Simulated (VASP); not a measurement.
# Rb3TeF (antiperovskite type (invented)) (Pm-3m) in VASP: further runs, part 2 of 2

VASP 6.6.1. The steps go on from the part before.

### Step 3. Single point, PBEsol (strain hydro of +0.005)

The input, INCAR:

```
ALGO     = Normal         # electronic algorithm
EDIFF    = 1E-6           # SCF threshold, eV
ENCUT    = 520            # plane-wave cutoff, eV
GGA      = PS             # functional
ISIF     = 2              # what is computed and relaxed
ISMEAR   = 0              # smearing method
LASPH    = True           # aspherical terms in the spheres
LCHARG   = False          # write CHGCAR
LREAL    = False          # projectors in reciprocal space
LWAVE    = False          # write WAVECAR
NBANDS   = 28             # bands
NELM     = 100            # most SCF steps
PREC     = Accurate       # precision mode
SIGMA    = 0.01           # smearing width, eV
```

The input, KPOINTS:

```
k-points
0
Gamma
  4 4 4
```

The input, POSCAR:

```
Rb3TeF
1.0
    6.8366012067      0.0000000000      0.0000000000
    0.0000000000      6.8366012067      0.0000000000
    0.0000000000      0.0000000000      6.8366012067
F Te Rb
1 1 3
Direct
    0.0000000000      0.0000000000      0.0000000000
    0.5000000000      0.5000000000      0.5000000000
    0.5000000000      0.5000000000      0.0000000000
    0.5000000000      0.0000000000      0.5000000000
    0.0000000000      0.5000000000      0.5000000000
```

Potentials or basis: VASP PAW PBE potentials, release 64 (F, Te, Rb_sv).

Command:

```bash
$ cat potpaw_PBE.64/F/POTCAR potpaw_PBE.64/Te/POTCAR potpaw_PBE.64/Rb_sv/POTCAR > POTCAR
$ mpirun -np 1 vasp_std > vasp.out
```

OUTCAR:

```text
EDIFF = 1E-6
   ENCUT = 520
   GGA = PS
   ISIF = 2
   ISMEAR = 0
   LASPH = True
   LREAL = False
   NELM = 100
   PREC = Accurate

 ion  position               nearest neighbor table
   1  0.000  0.000  0.000-
   2  0.500  0.500  0.500-   3 3.42   4 3.42   5 3.42   3 3.42   4 3.42   5 3.42
   3  0.500  0.500  0.000-   2 3.42   2 3.42   5 4.83   4 4.83   4 4.83   5 4.83   4 4.83   4 4.83
                             5 4.83   5 4.83
   4  0.500  0.000  0.500-   2 3.42   2 3.42   5 4.83   3 4.83   3 4.83   3 4.83   5 4.83   3 4.83
                             5 4.83   5 4.83
   5  0.000  0.500  0.500-   2 3.42   2 3.42   4 4.83   3 4.83   4 4.83   3 4.83   3 4.83   4 4.83
                             3 4.83   4 4.83

  LATTYP: Found a simple cubic cell.
 ALAT       =     6.8366012067

  Lattice vectors:

 A1 = (   6.8366012067,   0.0000000000,   0.0000000000)
 A2 = (   0.0000000000,   6.8366012067,   0.0000000000)
 A3 = (   0.0000000000,   0.0000000000,   6.8366012067)

Analysis of symmetry for initial positions (statically):
=====================================================================
 Subroutine PRICEL returns:
 Original cell was already a primitive cell.

 Routine SETGRP: Setting up the symmetry group for a
[... 164 lines left out ...]
 fundamental gap:      1.7716973458
 Fermi energy:        -1.3996025525

 k-point     1 :       0.0000    0.0000    0.0000
  band No.  band energies     occupation
      1     -28.4094      2.00000
      2     -28.4011      2.00000
      3     -28.4011      2.00000
      4     -19.7363      2.00000
      5     -12.6025      2.00000
      6     -12.6025      2.00000
[... 299 lines left out ...]
     27       2.9501      0.00000
     28       4.1967      0.00000

------------------------ aborting loop because EDIFF is reached ----------------------------------------

  FORCE on cell =-STRESS in cart. coord.  units (eV):
  Direction    XX          YY          ZZ          XY          YZ          ZX
  --------------------------------------------------------------------------------------
  -------------------------------------------------------------------------------------
  Total       -0.2358748     -0.2358748     -0.2358748      0.0000000      0.0000000      0.0000000
  in kB       -1.1826912     -1.1826912     -1.1826912      0.0000000      0.0000000      0.0000000
  external PRESSURE =      -1.1826912 kB  Pullay stress =       0.0000000 kB

 VOLUME and BASIS-vectors are now :
 -----------------------------------------------------------------------------
  energy-cutoff  :      520.00
  volume of cell :      319.54
      direct lattice vectors                 reciprocal lattice vectors
     6.836601207  0.000000000  0.000000000     0.146271513  0.000000000  0.000000000
     0.000000000  6.836601207  0.000000000     0.000000000  0.146271513  0.000000000
     0.000000000  0.000000000  6.836601207     0.000000000  0.000000000  0.146271513

 POSITION                                       TOTAL-FORCE (eV/Angst)
 -----------------------------------------------------------------------------------
      0.00000      0.00000      0.00000         0.000000      0.000000      0.000000
      3.41830      3.41830      3.41830         0.000000      0.000000      0.000000
      3.41830      3.41830      0.00000         0.000000      0.000000      0.000000
      3.41830      0.00000      3.41830         0.000000      0.000000      0.000000
      0.00000      3.41830      3.41830         0.000000      0.000000      0.000000
 -----------------------------------------------------------------------------------
    total drift:                                0.000000      0.000000      0.000000

  FREE ENERGIE OF THE ION-ELECTRON SYSTEM (eV)
  ---------------------------------------------------
  free  energy   TOTEN  =       -14.1039278120 eV

  energy  without entropy=      -14.1039278120  energy(sigma->0) =      -14.10392781
```

OSZICAR:

```text
N       E                     dE             d eps       ncg     rms          rms(c)
DAV:   1     0.290052377240E+03    0.29005E+03   -0.15200E+04   560   0.112E+03
DAV:   2     0.148590426504E+02   -0.27519E+03   -0.26885E+03   772   0.237E+02
DAV:   3    -0.171922624819E+02   -0.32051E+02   -0.31982E+02   784   0.808E+01
DAV:   4    -0.179570838743E+02   -0.76482E+00   -0.76399E+00   764   0.138E+01
DAV:   5    -0.179910995805E+02   -0.34016E-01   -0.34015E-01   812   0.212E+00    0.860E+00
DAV:   6    -0.146040333260E+02    0.33871E+01   -0.10573E+01   600   0.980E+00    0.485E+00
DAV:   7    -0.141855667845E+02    0.41847E+00   -0.10090E+00   640   0.376E+00    0.311E+00
DAV:   8    -0.140547867607E+02    0.13078E+00   -0.35706E-01   784   0.231E+00    0.119E+00
DAV:   9    -0.140840496488E+02   -0.29263E-01   -0.81192E-02   628   0.133E+00    0.475E-01
DAV:  10    -0.140930279462E+02   -0.89783E-02   -0.15171E-02   736   0.407E-01    0.273E-01
DAV:  11    -0.141029280741E+02   -0.99001E-02   -0.15433E-02   580   0.447E-01    0.200E-01
DAV:  12    -0.141035066979E+02   -0.57862E-03   -0.70247E-03   680   0.264E-01    0.404E-02
DAV:  13    -0.141038938142E+02   -0.38712E-03   -0.70948E-04   592   0.980E-02    0.186E-02
DAV:  14    -0.141039090585E+02   -0.15244E-04   -0.61538E-05   776   0.264E-02    0.134E-02
DAV:  15    -0.141039234654E+02   -0.14407E-04   -0.33686E-05   612   0.197E-02    0.443E-03
DAV:  16    -0.141039273831E+02   -0.39177E-05   -0.64907E-06   556   0.959E-03    0.122E-03
DAV:  17    -0.141039278120E+02   -0.42888E-06   -0.80528E-07   524   0.382E-03
   1 F= -.14103928E+02 E0= -.14103928E+02  d E =-.167695E-35
```

Run time: 90 s. Hardware: 1 thread of Intel Xeon 6975P-C (Granite Rapids), shared host; peak memory 0.41 GiB.

What came out:

```
Free energy            : -14.1039 eV
Pressure               : -0.1 GPa
Band gap on the k mesh : 1.77 eV
```

Caveat: the cell differs from its parent crystal (strain hydro of +0.005); the PAW data sets were made with another functional, which shifts forces and pressure a little; spin-orbit coupling is left out, which moves the levels of the heavy elements. A k mesh can miss the band edges.
